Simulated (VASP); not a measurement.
OSZICAR of a VASP run on HgS (zinc blende):

**OSZICAR**
```
       N       E                     dE             d eps       ncg     rms          rms(c)
DAV:   1     0.115498645509E+03    0.11550E+03   -0.90057E+03  1480   0.125E+03
DAV:   2    -0.153162450795E+01   -0.11703E+03   -0.11088E+03  1641   0.294E+02
DAV:   3    -0.625236426347E+01   -0.47207E+01   -0.47017E+01  1771   0.608E+01
DAV:   4    -0.628836598409E+01   -0.36002E-01   -0.35985E-01  1621   0.552E+00
DAV:   5    -0.628886415284E+01   -0.49817E-03   -0.49816E-03  1776   0.648E-01    0.149E+01
DAV:   6    -0.585597687438E+01    0.43289E+00   -0.89436E-01  2179   0.156E+01    0.106E+01
DAV:   7    -0.583481036250E+01    0.21167E-01   -0.21125E-01  1511   0.408E+00    0.365E+00
DAV:   8    -0.582957823868E+01    0.52321E-02   -0.30502E-02  1546   0.266E+00    0.321E-01
DAV:   9    -0.582920397301E+01    0.37427E-03   -0.28898E-03  1711   0.934E-01    0.827E-02
DAV:  10    -0.582919614395E+01    0.78291E-05   -0.14869E-04  1589   0.149E-01    0.493E-02
DAV:  11    -0.582919662926E+01   -0.48530E-06   -0.37378E-05  1636   0.836E-02    0.177E-02
DAV:  12    -0.582919507989E+01    0.15494E-05   -0.73786E-06  1589   0.380E-02    0.691E-03
DAV:  13    -0.582919517153E+01   -0.91643E-07   -0.84532E-07   758   0.716E-03
   1 F= -.30714337E+00 E0= -.30719804E+00  d E =-.307143E+00
       N       E                     dE             d eps       ncg     rms          rms(c)
DAV:   1    -0.122467296200E+02   -0.64175E+01   -0.13469E+02  1601   0.160E+02    0.249E+01
DAV:   2    -0.498345058564E+01    0.72633E+01   -0.21203E+01  1526   0.706E+01    0.610E+00
DAV:   3    -0.458105157186E+01    0.40240E+00   -0.12864E+00  1636   0.102E+01    0.411E+00
DAV:   4    -0.453193111777E+01    0.49120E-01   -0.67573E-02  1551   0.182E+00    0.268E+00
DAV:   5    -0.452035658878E+01    0.11575E-01   -0.70227E-03  1797   0.131E+00    0.114E+00
DAV:   6    -0.451912163089E+01    0.12350E-02   -0.54454E-03  1606   0.686E-01    0.894E-02
DAV:   7    -0.451910139076E+01    0.20240E-04   -0.47281E-04  1686   0.320E-01    0.835E-02
DAV:   8    -0.451910141958E+01   -0.28823E-07   -0.39762E-05  1681   0.951E-02    0.399E-02
DAV:   9    -0.451910170277E+01   -0.28318E-06   -0.45017E-06  1596   0.246E-02
   2 F= -.34465357E-01 E0= -.34489676E-01  d E =0.272678E+00
       N       E                     dE             d eps       ncg     rms          rms(c)
DAV:   1    -0.828625712043E+01   -0.37672E+01   -0.56465E+01  1466   0.108E+02    0.172E+01
DAV:   2    -0.590339349764E+01    0.23829E+01   -0.54212E+00  1566   0.397E+01    0.937E+00
DAV:   3    -0.562458703039E+01    0.27881E+00   -0.52775E-01  1646   0.969E+00    0.824E+00
DAV:   4    -0.555418391119E+01    0.70403E-01   -0.86172E-02  1511   0.270E+00    0.199E+00
DAV:   5    -0.554946513763E+01    0.47188E-02   -0.61843E-03  1686   0.120E+00    0.458E-01
DAV:   6    -0.554935077014E+01    0.11437E-03   -0.21174E-03  1491   0.521E-01    0.176E-01
DAV:   7    -0.554938247516E+01   -0.31705E-04   -0.17913E-04  1681   0.144E-01    0.842E-02
DAV:   8    -0.554938744759E+01   -0.49724E-05   -0.14481E-05  1656   0.484E-02    0.411E-02
DAV:   9    -0.554938843387E+01   -0.98628E-06   -0.45383E-06  1606   0.269E-02
   3 F= -.41515337E+00 E0= -.41521051E+00  d E =-.108010E+00
       N       E                     dE             d eps       ncg     rms          rms(c)
DAV:   1    -0.553686988841E+01    0.12518E-01   -0.23101E-02  1486   0.215E+00    0.253E-01
DAV:   2    -0.553579883116E+01    0.10711E-02   -0.24905E-03  1591   0.880E-01    0.127E-01
DAV:   3    -0.553569386398E+01    0.10497E-03   -0.31093E-04  1616   0.216E-01    0.108E-01
DAV:   4    -0.553568295262E+01    0.10911E-04   -0.27581E-05  1566   0.642E-02    0.131E-02
DAV:   5    -0.553568115841E+01    0.17942E-05   -0.80024E-06  1516   0.530E-02    0.740E-03
DAV:   6    -0.553568117675E+01   -0.18337E-07   -0.93356E-07   743   0.116E-02
   4 F= -.41533420E+00 E0= -.41539128E+00  d E =-.108191E+00
```

Question: Which electronic solver shows in the log?

Answer: It is blocked Davidson (ALGO = Normal, or the opening steps of other solvers). The INCAR had ALGO = Normal.

Question: Can the final energy be trusted as converged?

Answer: The calculation finished and met its thresholds. It stopped with EDIFF = 1E-6, NELM = 100, NSW = 40 and EDIFFG = -0.02 after 4 ionic steps (LDA (Ceperley-Alder, Perdew-Zunger), plane waves, VASP's LDA PAW potentials (set 64)). Energy and stress use the plane-wave basis of the starting cell.

The compound is HgS in the zinc blende structure, metacinnabar; cinnabar is the stable form. This run relaxes it under an external pressure of 20 GPa. Symmetry was kept, so distortions that lower it aren't found.
